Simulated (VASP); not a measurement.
A hop in W (bcc): H between interstitial sites, in a supercell of 55 atoms. Nudged elastic band with 3 images between relaxed ends, without a climbing image, so the barrier is a lower bound. Calculation: PBE GGA, VASP's PBE PAW potentials (set 64) (plane waves; VASP 6.6.1). Run with PREC = Normal, LREAL = Auto, ISYM = 0, 400 eV cut-off, 2×2×2 Monkhorst-Pack mesh, first-order Methfessel-Paxton smearing of 0.10 eV, potentials W H.

First end (POSCAR):

```
W54H
1.0
     9.517349    0.000000    0.000000
     0.000000    9.517349    0.000000
     0.000000    0.000000    9.517349
W H
54 1
Direct
     0.999626    0.998896    0.000018
     0.333222    0.998606    0.999983
     0.666943    0.998782    0.000070
     0.999884    0.332778    0.999999
     0.999697    0.999660    0.333405
     0.165671    0.166124    0.166165
     0.333333    0.331968    0.999883
     0.333149    0.998601    0.333170
     0.500397    0.165902    0.166109
     0.666714    0.332690    0.000048
     0.666614    0.999506    0.333441
     0.832973    0.167552    0.167175
     0.999725    0.665679    0.999957
     0.999675    0.332819    0.332922
     0.165799    0.500655    0.166579
     0.332966    0.665443    0.999877
     0.000117    0.999472    0.666735
     0.165469    0.166211    0.500289
     0.333485    0.328728    0.326742
     0.499949    0.500495    0.166652
     0.666309    0.665615    0.999988
     0.333433    0.998501    0.666713
     0.500941    0.166045    0.500355
     0.667017    0.332618    0.332955
     0.832841    0.500562    0.166914
     0.666932    0.999445    0.666853
     0.833205    0.167638    0.500504
     0.998915    0.667344    0.332667
     0.165953    0.833799    0.166819
     0.999881    0.332672    0.667131
     0.159636    0.504653    0.500275
     0.333077    0.667142    0.332124
     0.499325    0.833630    0.166895
     0.165918    0.165933    0.834428
     0.333638    0.328690    0.673052
     0.505987    0.504330    0.500293
     0.667204    0.667286    0.332659
     0.832700    0.834339    0.166869
     0.500553    0.165899    0.834455
     0.667164    0.332590    0.667135
     0.832785    0.501111    0.500304
     0.833250    0.167467    0.833751
     0.999076    0.667147    0.667321
     0.166238    0.834733    0.500202
     0.165957    0.500474    0.833867
     0.333268    0.667024    0.667666
     0.499651    0.834626    0.500296
     0.500199    0.500367    0.833916
     0.667437    0.667135    0.667321
     0.832971    0.834453    0.500441
     0.833030    0.500384    0.833642
     0.166167    0.833601    0.833678
     0.499586    0.833493    0.833732
     0.832929    0.834188    0.834121
     0.332756    0.416661    0.499971
```

Last end:

```
W54H
1.0
     9.517349    0.000000    0.000000
     0.000000    9.517349    0.000000
     0.000000    0.000000    9.517349
W H
54 1
Direct
     0.999601    1.000069   -0.000756
     0.333190    0.999990    0.999047
     0.666966    1.000096   -0.000818
     0.999855    0.333518    0.999733
     0.999712    1.000119    0.333186
     0.165563    0.165716    0.166291
     0.333203    0.333303    0.998834
     0.333211    1.000218    0.332471
     0.500295    0.165519    0.166190
     0.666687    0.333474   -0.000251
     0.666533    0.999980    0.333207
     0.832882    0.166404    0.167708
     0.999786    0.666789    0.999715
     0.999699    0.333035    0.332900
     0.165282    0.499915    0.166322
     0.333176    0.666784    0.998716
     0.000064    1.000033    0.666041
     0.166011    0.166078    0.500798
     0.333577    0.326973    0.328966
     0.500809    0.499674    0.166220
     0.666592    0.666839    0.999717
     0.333268    1.000092    0.665993
     0.500134    0.166111    0.500794
     0.667025    0.332771    0.332935
     0.832939    0.499825    0.167688
     0.666648    1.000126    0.666146
     0.833073    0.166319    0.500773
     0.999654    0.667237    0.332940
     0.165585    0.834003    0.166206
     0.999206    0.332777    0.667337
     0.159770    0.499575    0.504613
     0.333471    0.673482    0.328850
     0.500318    0.833961    0.166165
     0.166168    0.166295    0.833961
     0.333338    0.332347    0.667354
     0.505980    0.499712    0.504458
     0.666926    0.667143    0.332945
     0.832866    0.833046    0.167729
     0.499635    0.166334    0.833943
     0.667446    0.332811    0.667387
     0.832819    0.499614    0.501031
     0.832983    0.166163    0.834506
     0.999169    0.667245    0.667323
     0.165942    0.833401    0.500711
     0.166337    0.499765    0.834814
     0.333313    0.667834    0.667266
     0.500052    0.833482    0.500824
     0.499774    0.499718    0.834779
     0.667409    0.667389    0.667358
     0.832942    0.833051    0.500772
     0.833016    0.499799    0.834491
     0.166099    0.833086    0.833846
     0.499531    0.833098    0.833942
     0.832916    0.833216    0.834478
     0.332894    0.500143    0.416604
```

Task: Predict the energy profile and the barrier.

Result: 
```tsv
image	path length (Å)	E − E(first end) (eV)
0	0.00	0.000
1	0.29	0.097
2	0.59	0.193
3	0.88	0.093
4	1.17	0.000
```
The highest image is number 2 (counting the first end as 0), 0.59 Å along the path. The barrier is 0.19 eV forward and 0.19 eV back; the ends differ by 0.00 eV.

The cell is a supercell with a defect, built from W (bcc): H between interstitial sites. The run is not spin-polarised, so no state with unpaired spins was tried.
